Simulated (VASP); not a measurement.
VASP runs on Ru₃Rh (space group P6_3/mmc) share one base input (PBEsol GGA, plane waves, VASP's PBE PAW potentials (set 64)) and change the settings named in each case.

File KPOINTS:
```
Regular mesh
0
G
 5 5 5
```

File POSCAR:
```
Ru3Rh
1
    5.3956370000     0.0000000000     0.0000000000
   -2.6978190000     4.6727590000     0.0000000000
    0.0000000000     0.0000000000     4.2729920000
Ru Rh
6 2
Direct
  0.1666400000   0.3332800000   0.2500000000
  0.8333600000   0.6667200000   0.7500000000
  0.8333600000   0.1666400000   0.7500000000
  0.1666400000   0.8333600000   0.2500000000
  0.6667200000   0.8333600000   0.2500000000
  0.3332800000   0.1666400000   0.7500000000
  0.3333330000   0.6666670000   0.7500000000
  0.6666670000   0.3333330000   0.2500000000
```

### INCAR
```
! general
SYSTEM   =  Ru3Rh
PREC     =  Accurate
ENCUT    =  300
LREAL    =  .FALSE.
LASPH    =  .TRUE.

! electronic loop
EDIFF    =  1E-6
NELM     =  100
ALGO     =  Normal
LMAXMIX  =  4

! smearing
ISMEAR   =  0
SIGMA    =  0.136

! functional
GGA      =  PS

! ions
ISIF     =  2

! output
LWAVE    =  .FALSE.
LCHARG   =  .FALSE.
```

POTCAR, in this order: Ru_pv Rh_pv (PBE.64 set). Program: vasp_std.

| change | E(σ→0) (eV/atom) | pressure (GPa) | largest force (eV/Å) | −TS (eV) |
|---|---|---|---|---|
| base run | -9.6779 | -3.71 | 0.050 | -0.0538 |
| GGA removed, POTCAR Ru_pv Rh_pv (LDA.64 set) | -10.1984 | -8.92 | 0.047 | -0.0540 |
| GGA_COMPAT = .FALSE., LNONCOLLINEAR = .TRUE., LSORBIT = .TRUE., MAGMOM = 0.0 0.0 0.0 0.0 0.0 0.0 0.0 0.0 0.0 0.0 0.0 0.0 0.0 0.0 0.0 0.0 0.0 0.0 0.0 0.0 0.0 0.0 0.0 0.0, program vasp_ncl | -9.8145 | -3.47 | 0.050 | -0.0543 |
| KPOINTS 1×1×1 Γ-centred mesh | -9.1453 | 7.55 | 0.135 | -0.3064 |
 Energies of different potentials or functionals have different zeros. At this cut-off the stress carries a Pulay error, which pulls relaxed volumes low.

The structure comes from a computed database's Ru3Rh entry (P6_3/mmc); how it stands against other phases isn't given here. The cell was not relaxed at this level, and it may have been scaled.
